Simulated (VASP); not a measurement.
# Au: convergence, relaxation of the cell

Au, Fm-3m (no. 225), 1 atom in the cell. PBE, spin-orbit coupling; PAW potentials Au (PBE set). VASP 6.6.1. The cell is changed on purpose: volume scaled by 1.02.

Wanted: cell volume within 0.05 %; lattice lengths within 0.03 %; shortest distances from each atom, periodic images included within 0.002 Å.

What the run is for: cell; Accuracy asked: tight.

The series start from Plane-wave cutoff (eV): 340; Smearing width (eV): 0.1; k-point mesh: 13 × 13 × 13; Relaxation passes: 2; Ionic threshold (EDIFFG): -0.005; Electronic threshold (eV): 1e-6; Precision mode (PREC): Accurate; Relaxation algorithm: IBRION=2 POTIM=0.5. Each series keeps the choices made before it, and each single choice may use up half of a tolerance. Times cover all steps of a run.

## Plane-wave cutoff (eV)

| Plane-wave cutoff (eV) | Cell volume (Å³) | Lattice lengths, largest deviation against the largest value | Shortest distances from each atom, periodic images included, largest deviation (Å) | Time (s) |
|---|---|---|---|---|
| 230 | 17.31 | 0.89 % | 0.0261 | 31 |
| 260 | 17.77 | 0.011 % | 0.0003 | 43 |
| 300 | 17.69 | 0.17 % | 0.0050 | 49 |
| 340 | 17.68 | 0.19 % | 0.0055 | 47 |
| 400 | 17.77 | 0.017 % | 0.0005 | 74 |
| 480 | 17.77 | 0.02 % | 0.0006 | 99 |
| 600 | 17.78 | 0.0055 % | 0.0002 | 118 |
| 650 (reference) | 17.78 | 0 % | 0.0000 | 124 |

Chosen: 600, the loosest value from which every tighter one stays within half of the tolerance.

## Smearing width (eV)

| Smearing width (eV) | Cell volume (Å³) | Lattice lengths, largest deviation against the largest value | Shortest distances from each atom, periodic images included, largest deviation (Å) | Time (s) |
|---|---|---|---|---|
| 0.4 | 17.79 | 0.02 % | 0.0006 | 120 |
| 0.3 | 17.78 | 0.0031 % | 0.0001 | 123 |
| 0.2 | 17.77 | 0.014 % | 0.0004 | 122 |
| 0.15 | 17.77 | 0.015 % | 0.0004 | 119 |
| 0.1 | 17.78 | 0.0061 % | 0.0002 | 118 |
| 0.05 (reference) | 17.78 | 0 % | 0.0000 | 117 |

Chosen: 0.1.

These runs use the 13 × 13 × 13 mesh.

## k-point mesh

| k-point mesh | Cell volume (Å³) | Lattice lengths, largest deviation against the largest value | Shortest distances from each atom, periodic images included, largest deviation (Å) | Time (s) |
|---|---|---|---|---|
| 5 × 5 × 5 | 17.76 | 0.097 % | 0.0029 | 27 |
| 6 × 6 × 6 | 17.95 | 0.27 % | 0.0079 | 42 |
| 8 × 8 × 8 | 17.92 | 0.2 % | 0.0060 | 56 |
| 10 × 10 × 10 | 17.87 | 0.12 % | 0.0036 | 77 |
| 13 × 13 × 13 | 17.78 | 0.059 % | 0.0017 | 118 |
| 15 × 15 × 15 (reference) | 17.81 | 0 % | 0.0000 | 156 |

Chosen: 15 × 15 × 15; the next looser run is off by more than half of the tolerance, so convergence isn't shown beyond this value.

## Relaxation passes

| Relaxation passes | Cell volume (Å³) | Lattice lengths, largest deviation against the largest value | Shortest distances from each atom, periodic images included, largest deviation (Å) | Time (s) |
|---|---|---|---|---|
| 1 | 17.8 | 0.016 % | 0.0005 | 108 |
| 2 | 17.81 | 0 % | 0.0000 | 156 |
| 3 (reference) | 17.81 | 0 % | 0.0000 | 186 |

Chosen: 2.

## Ionic threshold (EDIFFG)

| Ionic threshold (EDIFFG) | Cell volume (Å³) | Lattice lengths, largest deviation against the largest value | Shortest distances from each atom, periodic images included, largest deviation (Å) | Time (s) |
|---|---|---|---|---|
| -0.05 | 17.81 | 0.0082 % | 0.0002 | 126 |
| -0.02 | 17.81 | 0.0082 % | 0.0002 | 126 |
| -0.01 | 17.81 | 0.0082 % | 0.0002 | 126 |
| -0.005 | 17.81 | 0.00068 % | 0.0000 | 156 |
| -0.002 (reference) | 17.81 | 0 % | 0.0000 | 265 |

Chosen: -0.05.

## Electronic threshold (eV)

| Electronic threshold (eV) | Cell volume (Å³) | Lattice lengths, largest deviation against the largest value | Shortest distances from each atom, periodic images included, largest deviation (Å) | Time (s) |
|---|---|---|---|---|
| 0.0001 | 17.77 | 0.08 % | 0.0023 | 97 |
| 1e-5 | 17.81 | 0.0037 % | 0.0001 | 107 |
| 1e-6 | 17.81 | 0.00034 % | 0.0000 | 126 |
| 1e-7 (reference) | 17.81 | 0 % | 0.0000 | 140 |

Chosen: 1e-5.

## Precision mode (PREC)

| Precision mode (PREC) | Cell volume (Å³) | Lattice lengths, largest deviation against the largest value | Shortest distances from each atom, periodic images included, largest deviation (Å) | Time (s) |
|---|---|---|---|---|
| Normal | 17.81 | 0 % | 0.0000 | 58 |
| Accurate (reference) | 17.81 | 0 % | 0.0000 | 107 |

Chosen: Normal.

## Relaxation algorithm

| Relaxation algorithm | Cell volume (Å³) | Lattice lengths, largest deviation against the largest value | Shortest distances from each atom, periodic images included, largest deviation (Å) | Time (s) |
|---|---|---|---|---|
| IBRION=2 POTIM=0.5 | 17.81 | 0 % | 0.0000 | 58 |
| IBRION=2 POTIM=0.2 | 17.8 | 0.023 % | 0.0007 | 48 |
| IBRION=1 POTIM=0.5 | 17.78 | 0.048 % | 0.0014 | 63 |
| IBRION=1 POTIM=0.2 | 17.8 | 0.023 % | 0.0007 | 48 |

Chosen: IBRION=2 POTIM=0.5; no other choice that stays within half of the tolerance saves 30 % of the time.

## All choices together

| Input | Cell volume (Å³) | Lattice lengths, largest deviation against the largest value | Shortest distances from each atom, periodic images included, largest deviation (Å) | Time (s) |
|---|---|---|---|---|
| the program's defaults (naive) | 17.48 | 0.62 % | 0.0182 | 5.1 |
| chosen settings | 17.81 | 0.001 % | 0.0000 | 58 |
| reference settings throughout | 17.81 | 0 % | 0.0000 | 291 |

The chosen settings stay within the tolerance of the reference run, but the reference itself isn't shown to be converged in: k-point mesh.

Values of the reference run: Lattice lengths: 2.931, 2.931, 2.931 Å; Shortest distances from each atom, periodic images included: 2.931, 2.931, 2.931, 2.931 Å.

## The input

INCAR.step1:
```
ALGO = Normal ; EDIFF = 1E-5
EDIFFG = -0.05 ; ENCUT = 600
GGA = PE ; GGA_COMPAT = False
IBRION = 2 ; ISIF = 3
ISMEAR = 1 ; KPAR = 2
LASPH = True ; LCHARG = False
LMAXMIX = 4 ; LORBIT = 11
LREAL = False ; LSORBIT = True
LWAVE = False ; MAGMOM = 0 0 0
NELM = 200 ; NELMIN = 4
NSW = 80 ; POTIM = 0.5
PREC = Normal ; SIGMA = 0.1
```

INCAR.step3, as INCAR.step1 but for:
```
- EDIFFG = -0.05
- IBRION = 2
- ISIF = 3
- NELMIN = 4
- NSW = 80
- POTIM = 0.5
+ ISIF = 2
```

KPOINTS:
```
Automatic mesh
0
Gamma
  15 15 15
  0 0 0
```

POSCAR.step1:
```
Au
1.0
    0.0000000000      2.0484772140      2.0484772140
    2.0484772140      0.0000000000      2.0484772140
    2.0484772140      2.0484772140      0.0000000000
Au
1
Direct
    0.0000000000      0.0000000000      0.0000000000
```

Commands (each step's output is kept before the next begins):
```
cat potpaw_PBE.64/Au/POTCAR > POTCAR
cp INCAR.step1 INCAR
cp POSCAR.step1 POSCAR
mpirun -np 2 vasp_ncl > vasp.out
cp CONTCAR POSCAR
mpirun -np 2 vasp_ncl > vasp.out
cp CONTCAR POSCAR
cp INCAR.step3 INCAR
mpirun -np 2 vasp_ncl > vasp.out
```

The chosen input took VASP 6.6.1 58 s on 2 cores (AMD EPYC 7R13 (Zen 3)), a shared host.
